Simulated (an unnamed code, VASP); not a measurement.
# Cross-check of GaAs between VASP and the unnamed code, part 2 of 2

One calculation is typed for both programs; each brings its own data sets. How far apart do they land? The cell is generated by rule, not measured, and may not be a known phase. Of the first pair: The structure shown is the start of the unnamed-code relaxation below; VASP solves that cell, so the two are compared at the walk's first step.

VASP 6.6.1 and the unnamed code.

So far: The starting structure; the unnamed code: relaxation, r2SCAN; VASP: single point, r2SCAN, start cell, pair 1.

## (3) VASP: single point, r2SCAN, start cell, pair 1 (continued)

Level of this step: r2SCAN; plane waves and PAW (Ga_d, As); invented cell (VASP).

Numbers of over 12 decimals in the logs are rounded to 6 here.

From OUTCAR (step 3):

```text
ion  position               nearest neighbor table
   1  0.000  0.000  0.000-   6 2.45   6 2.45   6 2.45   4 2.53
   2  0.333  0.667  0.333-   4 2.45   4 2.45   4 2.45   5 2.53
   3  0.667  0.333  0.667-   5 2.45   5 2.45   5 2.45   6 2.53
   4  0.000  0.000  0.250-   2 2.45   2 2.45   2 2.45   1 2.53
   5  0.333  0.667  0.583-   3 2.45   3 2.45   3 2.45   2 2.53
   6  0.667  0.333  0.917-   1 2.45   1 2.45   1 2.45   3 2.53

  LATTYP: Found a hexagonal cell.
 ALAT       =     3.9810000000
 C/A-ratio  =     2.5382577242

 Subroutine GETGRP returns: Found  6 space group operations
 (whereof  6 operations were pure point group operations)

The static configuration has the point symmetry C_3v.

 Found     35 irreducible k-points:

   k-points           NKPTS =     35   k-points in BZ     NKDIM =     35   number of bands    NBANDS=     33

   dimension x,y,z NGX =    28 NGY =   28 NGZ =   70
   dimension x,y,z NGXF=    56 NGYF=   56 NGZF=  140

   ENCUT  =  440.0 eV  32.34 Ry    5.69 a.u.   6.81  6.81 17.28*2*pi/ulx,y,z

   NELECT =      54.0000    total number of electrons

 k-points in reciprocal lattice and weights: Automatic mesh
   0.00000000  0.00000000  0.00000000       0.004
   0.12500000  0.00000000  0.00000000       0.023
   0.25000000  0.00000000  0.00000000       0.023
   0.37500000  0.00000000  0.00000000       0.023
   0.50000000  0.00000000  0.00000000       0.012
   0.12500000  0.12500000  0.00000000       0.023
   0.25000000  0.12500000  0.00000000       0.047
   0.37500000  0.12500000  0.00000000       0.047
   0.25000000  0.25000000  0.00000000       0.023
[...]
0.25000000  0.25000000  0.50000000       0.023
   0.37500000  0.25000000  0.50000000       0.023

 average (electrostatic) potential at core
       1 -71.4464       2 -71.4461       3 -71.4464       4 -55.1124       5 -55.1124
       6 -55.1124

 E-fermi :   3.8774

 k-point     1 :       0.0000    0.0000    0.0000
  band No.  band energies     occupation
    ...
     23       2.6771      2.00000
     24       2.6771      2.00000
     25       3.3658      2.00000
     26       3.5041      2.00000
     27       3.5041      2.00000
     28       4.2507      0.00000
     29       5.2360      0.00000
     30       5.2364      0.00000
     31       7.2308      0.00000
     32       7.6660      0.00000
    ...

 k-point     2 :       0.1250    0.0000    0.0000
  band No.  band energies     occupation
    ...
     23       1.7794      2.00000
     24       2.1700      2.00000
     25       2.6743      2.00000
     26       3.1590      2.00000
     27       3.1969      2.00000
     28       5.2704      0.00000
     29       6.2434      0.00000
     30       6.2453      0.00000
     31       7.3208      0.00000
     32       8.0751      0.00000
    ...

 k-point     3 :       0.2500    0.0000    0.0000
  band No.  band energies     occupation
    ...
     23       0.6932      2.00000
     24       1.5251      2.00000
     25       2.2934      2.00000
     26       2.5256      2.00000
     27       2.6273      2.00000
     28       5.6892      0.00000
     29       6.0696      0.00000
     30       6.6245      0.00000
     31       7.3367      0.00000
     32       7.4574      0.00000
    ...

  Total        0.5965480      0.5965479     -3.8016708      0.0000000      0.0000000      0.0000000
  in kB        6.8914897      6.8914891    -43.9179666      0.0000000      0.0000000      0.0000000
  external PRESSURE =     -10.0449959 kB  Pullay stress =       0.0000000 kB

  energy-cutoff  :      440.00
  volume of cell :      138.69
      direct lattice vectors                 reciprocal lattice vectors
     3.981000000  0.000000000  0.000000000     0.251193168  0.145026448  0.000000000
    -1.990500000  3.447647000  0.000000000     0.000000000  0.290052897  0.000000000
     0.000000000  0.000000000 10.104804000     0.000000000  0.000000000  0.098962830

 POSITION                                       TOTAL-FORCE (eV/Angst)
 -----------------------------------------------------------------------------------
      0.00000      0.00000      0.00000        -0.000000      0.000000      0.223928
     -0.00000      2.29843      3.36827        -0.000000      0.000000      0.223928
      1.99050      1.14922      6.73654        -0.000000      0.000000      0.223928
      0.00000      0.00000      2.52620         0.000000     -0.000000     -0.223928
     -0.00000      2.29843      5.89447         0.000000     -0.000000     -0.223928
      1.99050      1.14922      9.26274         0.000000     -0.000000     -0.223928
 -----------------------------------------------------------------------------------
    total drift:                                0.000011      0.000006      0.013697

  FREE ENERGIE OF THE ION-ELECTRON SYSTEM (eV)
  ---------------------------------------------------
  free  energy   TOTEN  =       -81.1008509879 eV

  energy  without entropy=      -81.1008509879  energy(sigma->0) =      -81.10085099

 total charge
# of ion       s       p       d       tot
------------------------------------------
    1        0.848   0.773   9.995  11.617
    2        0.848   0.773   9.995  11.617
    3        0.848   0.773   9.995  11.617
    4        1.206   1.623   0.031   2.860
    5        1.206   1.623   0.031   2.860
    6        1.206   1.623   0.031   2.860
--------------------------------------------------
tot          6.161   7.189  30.078  43.428

[... 3 further parts left out ...]
```

The run ends at a pressure of -1.00 GPa, with forces up to 0.22 eV/Å.

## (4) Comparison

Known differences besides the potentials themselves: VASP keeps PBE cores, the unnamed code makes them for the functional; fixed occupations in the unnamed code, narrow Gaussian smearing in VASP; the data sets hold 84 valence electrons in the unnamed code (on its default PAW (the set named soft_2) files) and 54 in VASP; the cutoff is 500 eV in the unnamed code and 440 eV in VASP. Total energies have different zeros and are not compared.

Forces (eV/Å; atoms numbered as in POSCAR):

```
atom       unnamed x, y, z          VASP x, y, z
 Ga1   0.000, 0.000, 0.218   0.000, 0.000, 0.224
 Ga2   0.000, 0.000, 0.218   0.000, 0.000, 0.224
 Ga3   0.000, 0.000, 0.218   0.000, 0.000, 0.224
 As4  0.000, 0.000, -0.218  0.000, 0.000, -0.224
 As5  0.000, 0.000, -0.218  0.000, 0.000, -0.224
 As6  0.000, 0.000, -0.218  0.000, 0.000, -0.224
```

The forces differ by 3.5 meV/Å r.m.s., which is 2.7 % of the r.m.s. force of 0.129 eV/Å (both taken over all components).

## (5) the unnamed code: relaxation, r2SCAN

This run makes the geometry at which the two programs are then compared. The cell compared in this pair holds 135.04 Å³, against 138.69 Å³ for the pair before.

The structure compared here is the end of the unnamed-code relaxation.

This is the run of step 2 again, met here at its other cell.

## (6) VASP: single point, r2SCAN, cell relaxed in part, pair 2

The same cell, functional and mesh now go to VASP, with its own data sets.

The input, INCAR:

```
SYSTEM = GaAs
PREC = Accurate
ENCUT = 550
EDIFF = 1E-06
NELM = 120
ISMEAR = 0
SIGMA = 0.01
LREAL = .FALSE.
ALGO = Normal
METAGGA = R2SCAN
LASPH = .TRUE.
NBANDS = 33
LORBIT = 11
LWAVE = .FALSE.
LCHARG = .FALSE.
ISIF = 2
GGA_COMPAT = .FALSE.
EFERMI = MIDGAP
LMIXTAU = .TRUE.
KPAR = 2
```

The input, POSCAR:

```
GaAs
1.0
    3.9810000000      0.0000000000      0.0000000000
   -1.9905000000      3.4476471325      0.0000000000
    0.0000000000      0.0000000000      9.8385725410
Ga As
3 3
Direct
    1.0000000000      0.0000000000      0.0003498655
    0.3333333333      0.6666666667      0.3336831989
    0.6666666667      0.3333333333      0.6670165322
    1.0000000000      0.0000000000      0.2496501345
    0.3333333333      0.6666666667      0.5829834678
    0.6666666667      0.3333333333      0.9163168011
```

The input, KPOINTS:

```
Automatic mesh
0
Gamma
8 8 4
0 0 0
```

The projector-augmented-wave data sets are Ga_d and As (PBE family, release 64).

Command:

```sh
$ mpirun -np 2 vasp_std
```

The program printed:

```text
[banner, memory and clock lines left out]
running    2 mpi-ranks, on    1 nodes
[...]
[... a notice as in an earlier step ...]

 LDA part: xc-table for (None), standard interpolation
 POSCAR, INCAR and KPOINTS ok, starting setup
[...]
entering main loop
       N       E                     dE             d eps       ncg     rms          rms(c)
DAV:   1     0.375558554487E+03    0.37556E+03   -0.27187E+04  2382   0.248E+03
DAV:   2    -0.255573550979E+02   -0.40112E+03   -0.39167E+03  2462   0.572E+02
DAV:   3    -0.846364496468E+02   -0.59079E+02   -0.57489E+02  2726   0.163E+02
DAV:   4    -0.873310935677E+02   -0.26946E+01   -0.26840E+01  2798   0.360E+01
[...]
DAV:  20    -0.811580169233E+02   -0.15674E-04   -0.24901E-05  2490   0.324E-02    0.419E-03
DAV:  21    -0.811580337299E+02   -0.16807E-04   -0.11893E-05  2233   0.216E-02    0.608E-03
DAV:  22    -0.811580339992E+02   -0.26926E-06   -0.97091E-07  1707   0.883E-03
   1 F= -.81158034E+02 E0= -.81158034E+02  d E =0.000000E+00
```

Parts of OUTCAR (step 6):

```text
  Total        1.0682428      1.0682428      0.0816575      0.0000000      0.0000000      0.0000000
  in kB       12.6745770     12.6745770      0.9688571      0.0000000      0.0000000      0.0000000
  external PRESSURE =       8.7726703 kB  Pullay stress =       0.0000000 kB

 POSITION                                       TOTAL-FORCE (eV/Angst)
 -----------------------------------------------------------------------------------
      0.00000      0.00000      0.00344        -0.000000     -0.000000      0.007740
     -0.00000      2.29843      3.28297        -0.000000      0.000000      0.007740
      1.99050      1.14922      6.56249         0.000000      0.000000      0.007740
      0.00000      0.00000      2.45620         0.000000     -0.000000     -0.007740
     -0.00000      2.29843      5.73573         0.000000     -0.000000     -0.007740
      1.99050      1.14922      9.01525         0.000000     -0.000000     -0.007740
 -----------------------------------------------------------------------------------
    total drift:                                0.000006     -0.000000     -0.000859

  FREE ENERGIE OF THE ION-ELECTRON SYSTEM (eV)
  ---------------------------------------------------
  free  energy   TOTEN  =       -81.1580339992 eV

  energy  without entropy=      -81.1580339992  energy(sigma->0) =      -81.15803400

[... 1 part as in an earlier step ...]

[... 2 further parts left out ...]
[key lines of the parts left out:]
E-fermi :   4.2368
```

The run ends at a pressure of 0.88 GPa, with forces up to 0.0077 eV/Å.

## (7) Differences

What differs besides the data sets and the points named for the pairs above, as far as they apply: the data sets hold 84 valence electrons in the unnamed code (on its default PAW (the set named soft_2) files) and 54 in VASP; the cutoff is 500 eV in the unnamed code and 550 eV in VASP; the unnamed code's pressure holds a Pulay correction, VASP's none. Total energies have different zeros and are not compared.

The two programs side by side:

```csv
quantity,unnamed code,VASP,difference
pressure (GPa),0.79,0.88,-0.09
gap on the k mesh (eV),1.021,1.001,+0.020
```

A gap on the mesh is an upper bound, since the band edges may lie between its points.

## (8) Outcome

```yaml
r_m_s_force_difference_single_point_r2scan_start_cell_pair_1: 3.5 meV/Å
difference_in_gap_on_the_k_mesh_single_point_r2scan_cell_relaxed_in_part_pair_2: 0.020 eV
```

In words: The r.m.s. force difference is 3.5 meV/Å (single point, r2SCAN, start cell, pair 1), within the 12 meV/Å picked in this series as the mark of a large difference. The data sets hold unlike numbers of valence electrons (84 in the unnamed code and 54 in VASP), so part of the differences may come from the potentials. How closely two codes agree says nothing of how well the functional describes the real material.

[Lines on the potential files, build, host, timing and source positions are cut from VASP's logs without a mark.]

[Logs are printed without paths, hosts, clocks, repeated set-up lines and the standing remarks that a program may print on its own settings, such as how far it seeks lower states.]

[Hosts, paths, dates, database ids (printed as entryN), source tags and the programs' standing remarks are cut or masked in the printed files.]

[VASP runs that did not converge can be left out without a line of their own.]
